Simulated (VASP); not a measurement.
Calculation: PBE GGA, VASP's PBE PAW potentials (set 64) (plane waves; VASP).

VASP input:

**INCAR**
```
ALGO=Normal
SIGMA=0.05   # width (eV)
LCHARG=F
GGA=PE   # PBE
LWAVE=F
ISMEAR=0   # Gaussian
LREAL=F   # projection in real space or not
LMAXMIX=4   # l cut-off of mixed one-centre charges
NELM=100
PREC=Accurate
EDIFF=1E-6   # SCF stop (eV)
SYSTEM=ZrPbO3
ICHARG=11
ENCUT=500
LASPH=T   # aspherical one-centre terms
```

File POSCAR:
```
ZrPbO3
1.0
  4.1876871520   0.0000000000   0.0000000000
  0.0000000000   4.1876871520   0.0000000000
  0.0000000000   0.0000000000   4.1876871520
Zr Pb O
1 1 3
Cart
  0.0000000000   0.0000000000   0.0000000000
  2.0938435760   2.0938435760   2.0938435760
  2.0938435760   0.0000000000   0.0000000000
  0.0000000000   2.0938435760   0.0000000000
  0.0000000000   0.0000000000   2.0938435760
```

KPOINTS:
```
k-points along high-symmetry lines
15
Line-mode
Reciprocal
  0.000000   0.000000   0.000000 ! GAMMA
  0.000000   0.500000   0.000000 ! X

  0.000000   0.500000   0.000000 ! X
  0.500000   0.500000   0.000000 ! M

  0.500000   0.500000   0.000000 ! M
  0.000000   0.000000   0.000000 ! GAMMA

  0.000000   0.000000   0.000000 ! GAMMA
  0.500000   0.500000   0.500000 ! R

  0.500000   0.500000   0.500000 ! R
  0.000000   0.500000   0.000000 ! X

  0.500000   0.500000   0.500000 ! R
  0.500000   0.500000   0.000000 ! M
```

POTCAR, in this order: Zr_sv Pb_d O (PBE.64 set). Program: vasp_std. Read from the step before: CHGCAR.

Output

### OUTCAR
```
 ion  position               nearest neighbor table
   1  0.000  0.000  0.000-   3 2.09   4 2.09   5 2.09   5 2.09   4 2.09   3 2.09   2 3.63   2 3.63
                             2 3.63   2 3.63   2 3.63   2 3.63   2 3.63   2 3.63
   2  0.500  0.500  0.500-   3 2.96   4 2.96   5 2.96   3 2.96   4 2.96   3 2.96   5 2.96   3 2.96
                             4 2.96   5 2.96   4 2.96   5 2.96   1 3.63   1 3.63   1 3.63   1 3.63
   3  0.500  0.000  0.000-   1 2.09   1 2.09   2 2.96   2 2.96   2 2.96   2 2.96
   4  0.000  0.500  0.000-   1 2.09   1 2.09   2 2.96   2 2.96   2 2.96   2 2.96
   5  0.000  0.000  0.500-   1 2.09   1 2.09   2 2.96   2 2.96   2 2.96   2 2.96
  LATTYP: Found a simple cubic cell.
 ALAT       =     4.1876871520
 Subroutine PRICEL returns:
 Original cell was already a primitive cell.
 Subroutine GETGRP returns: Found 48 space group operations
The static configuration has the point symmetry O_h .
The dynamic configuration has the point symmetry O_h .
 Subroutine INISYM returns: Found 48 space group operations
   k-points           NKPTS =     90   k-points in BZ     NKDIM =     90   number of bands    NBANDS=     26
   number of dos      NEDOS =    301   number of ions     NIONS =      5
   total plane-waves  NPLWV =  32768
   dimension x,y,z NGX =    32 NGY =   32 NGZ =   32
   dimension x,y,z NGXF=    64 NGYF=   64 NGZF=   64
   ions per type =               1   1   3
   PREC   = accura    normal or accurate (medium, high low for compatibility)
   ISTART =      0    job   : 0-new  1-cont  2-samecut
   ICHARG =     11    charge: 1-file 2-atom 10-const
   ISPIN  =      1    spin polarized calculation?
   LNONCOLLINEAR =      F non collinear calculations
   LSORBIT =      F    spin-orbit coupling
   INIWAV =      1    electr: 0-lowe 1-rand  2-diag
   ENCUT  =  500.0 eV  36.75 Ry    6.06 a.u.   7.64  7.64  7.64*2*pi/ulx,y,z
   NELM   =    100;   NELMIN=  2; NELMDL= -5     # of ELM steps
   EDIFF  = 0.1E-05   stopping-criterion for ELM
   LREAL  =      F    real-space projection
   NLSPLINE    = F    spline interpolate recip. space projectors
   LMAXMIX     =    4 max onsite mixed and CHGCAR
   VOSKOWN=      0    Vosko Wilk Nusair interpolation
   EDIFFG = 0.1E-04   stopping-criterion for IOM
   NSW    =      0    number of steps for IOM
   NBLOCK =      1;   KBLOCK =      1    inner block; outer block
   IBRION =     -1    ionic relax: 0-MD 1-quasi-New 2-CG
...
```

OSZICAR:
```
       N       E                     dE             d eps       ncg     rms          rms(c)
DAV:   1     0.521946614870E+03    0.52195E+03   -0.22992E+04  4696   0.190E+03
DAV:   2     0.206936894089E+02   -0.50125E+03   -0.49107E+03  5306   0.513E+02
DAV:   3    -0.356580986310E+02   -0.56352E+02   -0.53298E+02  6236   0.169E+02
DAV:   4    -0.390347903840E+02   -0.33767E+01   -0.33657E+01  7704   0.381E+01
DAV:   5    -0.391237966440E+02   -0.89006E-01   -0.88903E-01  6544   0.525E+00
DAV:   6    -0.391264916380E+02   -0.26950E-02   -0.26944E-02  7692   0.867E-01
DAV:   7    -0.391265427969E+02   -0.51159E-04   -0.51156E-04  6428   0.921E-02
DAV:   8    -0.391265440214E+02   -0.12245E-05   -0.12245E-05  6334   0.137E-02
DAV:   9    -0.391265440503E+02   -0.28854E-07   -0.28818E-07  4604   0.221E-03
   1 F= -.39126544E+02 E0= -.39126544E+02  d E =-.513240E-12
```

File OUTCAR:
```
 val. band max:        5.2465405751   @ k =   0.5000   0.5000   0.0000

 cond. band min:       7.5713028468   @ k =   0.0000   0.5000   0.0000



 k-point     1 :       0.0000    0.0000    0.0000
  band No.  band energies     occupation
      1     -41.8449      2.00000
      2     -19.9901      2.00000
      3     -19.9901      2.00000
      4     -19.9901      2.00000
      5     -11.4572      2.00000
      6     -11.1059      2.00000
      7     -11.1059      2.00000
      8     -10.5911      2.00000
      9     -10.5911      2.00000
     10     -10.5911      2.00000
     11     -10.4045      2.00000
     12     -10.4045      2.00000
     13      -1.0487      2.00000
     14       2.7822      2.00000
     15       2.7822      2.00000
     16       2.7822      2.00000
     17       4.2774      2.00000
     18       4.2774      2.00000
     19       4.2774      2.00000
     20       4.7990      2.00000
     21       4.7990      2.00000
     22       4.7990      2.00000
     23       8.9036      0.00000
     24       8.9036      0.00000
     25       8.9036      0.00000
     26      11.5119      0.00000

 k-point     2 :       0.0000    0.0357    0.0000
  band No.  band energies     occupation
      1     -41.8449      2.00000
      2     -19.9934      2.00000
      3     -19.9900      2.00000
      4     -19.9900      2.00000
      5     -11.4512      2.00000
      6     -11.1040      2.00000
      7     -11.1002      2.00000
      8     -10.5913      2.00000
      9     -10.5913      2.00000
     10     -10.5911      2.00000
     11     -10.4065      2.00000
     12     -10.4026      2.00000
     13      -1.0597      2.00000
     14       2.7839      2.00000
     15       2.7839      2.00000
     16       2.7934      2.00000
     17       4.2686      2.00000
     18       4.2686      2.00000
     19       4.2743      2.00000
     20       4.7616      2.00000
     21       4.7957      2.00000
     22       4.7957      2.00000
     23       8.9042      0.00000
...
```

The density is held fixed in this step, so its total energy and stress have no physical meaning. Unless said otherwise, spin-orbit coupling is left out, though it shifts the bands of the heavy elements here.

The structure comes from a computed database's ZrPbO3 entry (Pm-3m); how it stands against other phases isn't given here. It was relaxed first.
